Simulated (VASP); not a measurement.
Level of theory: PBE GGA, VASP's PBE PAW potentials (set 64) (plane waves; VASP).

VASP input:

### KPOINTS
```
kpoints
0
gamma
  7 7 4
0 0 0
```

**POSCAR**
```
Gd
1
    3.6288190000     0.0000000000     0.0000000000
   -1.8144100000     3.1426500000     0.0000000000
    0.0000000000     0.0000000000     5.8804740000
Gd
2
Direct
  0.3333330000   0.6666670000   0.2500000000
  0.6666670000   0.3333330000   0.7500000000
```

INCAR:
```
ALGO  =  Normal
EDIFF  =  1E-6
ENCUT  =  300
GGA  =  PE
ISIF  =  2
ISMEAR  =  0
ISPIN  =  2
LASPH  =  T
LCHARG  =  F
LMAXMIX  =  6
LORBIT  =  11
LREAL  =  F
LWAVE  =  F
NELM  =  100
PREC  =  Accurate
SIGMA  =  0.1
SYSTEM  =  Gd
```

POTCAR, in this order: Gd (PBE.64 set). Program: vasp_std. The INCAR's line for the spin-polarised start is left out here.

Q: What will the output report for the number of irreducible k-points (NKPTS), largest plane-wave count, number of space-group operations, FFT grid (NGX, NGY, NGZ)?

A: 
```yaml
number of irreducible k-points (NKPTS): 24
largest_plane_wave_count: 809
number_of_space_group_operations: 24
FFT grid (NGX, NGY, NGZ): 20 × 20 × 36
```

The structure comes from a computed database's Gd entry; how it stands against other phases isn't given here. The cell was not relaxed at this level.
